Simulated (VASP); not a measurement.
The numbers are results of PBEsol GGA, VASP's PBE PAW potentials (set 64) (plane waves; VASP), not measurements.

Input for VASP

### KPOINTS
```
Automatic mesh
0
Gamma
10 10 10
0 0 0
```

File POSCAR:
```
HgSe
1
    0.0000000000     2.9925088469     2.9925088469
    2.9925088469     0.0000000000     2.9925088469
    2.9925088469     2.9925088469     0.0000000000
Hg Se
1 1
Direct
  0.0000000000   0.0000000000   0.0000000000
  0.2500000000   0.2500000000   0.2500000000
```

INCAR:
```
SYSTEM = HgSe
PREC = Accurate
ENCUT = 480
EDIFF = 1E-7
NELM = 100
ALGO = Normal
LREAL = .FALSE.
LASPH = .TRUE.
ISMEAR = 1
SIGMA = 0.1
GGA = PS
LMAXMIX = 6
LWAVE = .FALSE.
LCHARG = .FALSE.
ISIF = 3
IBRION = 2
NSW = 40
EDIFFG = -0.01
PSTRESS = 50
```

POTCAR, in this order: Hg Se (PBE.64 set). Program: vasp_std.

Unless said otherwise, spin-orbit coupling is left out, though it shifts the bands of the heavy elements here.

Problem. What does the run give for the energy per atom (σ→0) and band gap (on the k-mesh)?

Solution. 
```yaml
energy per atom (σ→0): -2373 meV/atom
band gap (on the k-mesh): none (metal, semimetal or under 0.01 eV)
```

**OSZICAR**
```
...
DAV:   8    -0.474649061789E+01    0.25728E-02   -0.23175E-02  1277   0.227E+00    0.248E-01
DAV:   9    -0.474614179198E+01    0.34883E-03   -0.24389E-03  1407   0.827E-01    0.821E-02
DAV:  10    -0.474613294734E+01    0.88446E-05   -0.15816E-04  1292   0.154E-01    0.302E-02
DAV:  11    -0.474614134604E+01   -0.83987E-05   -0.66053E-05  1332   0.115E-01    0.265E-02
DAV:  12    -0.474613702055E+01    0.43255E-05   -0.18644E-05  1352   0.704E-02    0.571E-03
DAV:  13    -0.474613706976E+01   -0.49206E-07   -0.14139E-06  1317   0.875E-03    0.344E-03
DAV:  14    -0.474613711101E+01   -0.41250E-07   -0.11192E-07  1065   0.377E-03
   1 F= -.30735230E+01 E0= -.30735965E+01  d E =-.307352E+01
```

The compound is HgSe in the zinc blende structure. It was relaxed first under an external pressure of 5 GPa, where zinc blende is no longer the stable phase of HgSe; the structure was kept. With PSTRESS set, F and E0 in the last line of OSZICAR include the pV term, while the energy per atom above leaves it out.
